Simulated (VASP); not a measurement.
All values below come from PBE GGA, VASP's PBE PAW potentials (set 64) (plane waves; VASP).

A VASP calculation is set up with these files.

File KPOINTS:
```
Automatic mesh
0
Gamma
11 11 10
0 0 0
```

INCAR:
```
# general
SYSTEM =As
PREC   =Accurate
ENCUT  =400   # plane-wave cut-off (eV)
LREAL  =.False.
LASPH  =.True.

# electronic loop
EDIFF  =1E-6
NELM   =100
ALGO   =Normal   # blocked Davidson
IMIX   =4
AMIX   =0.05
BMIX   =3.0
LMAXMIX=4   # l cut-off of mixed one-centre charges

# smearing
ISMEAR =1   # Methfessel-Paxton
SIGMA  =0.1   # width (eV)

# functional
GGA    =PE

# ions
ISIF   =2   # forces and stress, cell fixed

# output
LWAVE  =.False.
LCHARG =.False.
```

**POSCAR**
```
As
1
    3.7241950000    -1.8363760000     0.0000000000
    3.7241950000     1.8363760000     0.0000000000
    2.7524180000     0.0000000000     3.1656810000
As
2
Direct
  0.2270000000   0.2270000000   0.2270000000
  0.7764260000   0.7764260000   0.7730000000
```

POTCAR, in this order: As (PBE.64 set). Program: vasp_std.

Output

### OSZICAR
```
       N       E                     dE             d eps       ncg     rms          rms(c)
DAV:   1     0.253104562118E+02    0.25310E+02   -0.37781E+03  6064   0.751E+02
DAV:   2    -0.832654991775E+01   -0.33637E+02   -0.32714E+02  9336   0.112E+02
DAV:   3    -0.932144232211E+01   -0.99489E+00   -0.99277E+00  7017   0.233E+01
DAV:   4    -0.932607866486E+01   -0.46363E-02   -0.46356E-02  7534   0.173E+00
DAV:   5    -0.932608959133E+01   -0.10926E-04   -0.10926E-04  6882   0.763E-02    0.342E+00
DAV:   6    -0.932400669371E+01    0.20829E-02   -0.15968E-04  7085   0.108E-01    0.325E+00
DAV:   7    -0.930757353710E+01    0.16433E-01   -0.47764E-02  6405   0.161E+00    0.183E-01
DAV:   8    -0.930731993680E+01    0.25360E-03   -0.11341E-03  6387   0.288E-01    0.153E-01
DAV:   9    -0.930700158611E+01    0.31835E-03   -0.89162E-04  6424   0.180E-01    0.614E-02
DAV:  10    -0.930703069610E+01   -0.29110E-04   -0.10546E-04  6757   0.743E-02    0.322E-02
DAV:  11    -0.930701831893E+01    0.12377E-04   -0.15263E-05  6348   0.251E-02    0.202E-02
DAV:  12    -0.930702546158E+01   -0.71426E-05   -0.27105E-05  6290   0.326E-02    0.137E-02
DAV:  13    -0.930702543375E+01    0.27823E-07   -0.67166E-07  3556   0.646E-03
   1 F= -.93070254E+01 E0= -.93071130E+01  d E =0.262813E-03
```

**OUTCAR**
```
------------------------ aborting loop because EDIFF is reached ----------------------------------------
  FORCE on cell =-STRESS in cart. coord.  units (eV):
  Direction    XX          YY          ZZ          XY          YZ          ZX
  --------------------------------------------------------------------------------------
  Total        0.6789480      1.7201690      0.9083946      0.0000000      0.0000000      0.2190801
  in kB       25.1221006     63.6488472     33.6119693      0.0000000      0.0000000      8.1062957
  external PRESSURE =      40.7943057 kB  Pullay stress =       0.0000000 kB
  volume of cell :       43.30
      direct lattice vectors                 reciprocal lattice vectors
     3.724195000 -1.836376000  0.000000000     0.134257202 -0.272275395 -0.116730631
     3.724195000  1.836376000  0.000000000     0.134257202  0.272275395 -0.116730631
     2.752418000  0.000000000  3.165681000     0.000000000  0.000000000  0.315887798
 POSITION                                       TOTAL-FORCE (eV/Angst)
 -----------------------------------------------------------------------------------
      2.31558      0.00000      0.71861         0.372917      0.000000      0.134448
      7.91074      0.00000      2.44707        -0.372917      0.000000     -0.134448
 -----------------------------------------------------------------------------------
    total drift:                                0.000003     -0.000000     -0.000000
  FREE ENERGIE OF THE ION-ELECTRON SYSTEM (eV)
  ---------------------------------------------------
  free  energy   TOTEN  =        -9.3070254338 eV

  energy  without entropy=       -9.3072882465  energy(sigma->0) =       -9.30711304
```
(Selected blocks of OUTCAR.)

**OUTCAR**
```
 val. band max:        5.4758890365   @ k =   0.4545   0.3636   0.3000

 cond. band min:       5.6036219299   @ k =   0.3636   0.0909   0.1000


 Fermi energy:         5.5072887976

 k-point     1 :       0.0000    0.0000    0.0000
  band No.  band energies     occupation
      1      -9.6366      2.00000
      2      -0.4649      2.00000
      3       2.7657      2.00000
      4       3.3807      2.00000
      5       3.5721      2.00000
      6       6.9313     -0.00000
      7       8.2258      0.00000
      8       8.4413      0.00000
      9      12.0688      0.00000

 k-point     2 :       0.0909   -0.0000    0.0000
  band No.  band energies     occupation
      1      -9.5232      2.00000
      2      -0.8085      2.00000
      3       2.7695      2.00000
      4       3.3391      2.00000
      5       3.4156      2.00000
      6       7.1165     -0.00000
      7       8.1910      0.00000
      8       8.2455      0.00000
      9      11.7236      0.00000

 k-point     3 :       0.1818   -0.0000    0.0000
  band No.  band energies     occupation
      1      -9.1854      2.00000
      2      -1.7208      2.00000
      3       2.6195      2.00000
      4       3.0387      2.00000
      5       3.5943      2.00000
      6       6.9180     -0.00000
      7       7.7942      0.00000
      8       8.0944      0.00000
      9      11.2136      0.00000

 k-point     4 :       0.2727   -0.0000    0.0000
  band No.  band energies     occupation
      1      -8.6314      2.00000
      2      -2.9472      2.00000
      3       2.4782      2.00000
      4       2.7557      2.00000
      5       3.9478      2.00000
      6       6.2704     -0.00000
      7       7.2143     -0.00000
      8       7.4991     -0.00000
      9      11.6717      0.00000

 k-point     5 :       0.3636   -0.0000    0.0000
  band No.  band energies     occupation
      1      -7.8840      2.00000
      2      -4.2467      2.00000
      3       2.4699      2.00000
...
```

The crystal is As in a distorted a7 structure: the cell is strained and the atoms are displaced, which lowers the symmetry from R-3m to C2/m, so the forces and the uneven stress are not those of ideal a7 As. Nothing was relaxed at this level. The run gives a metal: band 6 is filled at some k-points and empty at others, so the printed band edges do not mark a gap. The run is one of a series of settings (AMIX = 0.05, BMIX = 3.0, IMIX = 4 against the base run), some of them coarse on purpose.
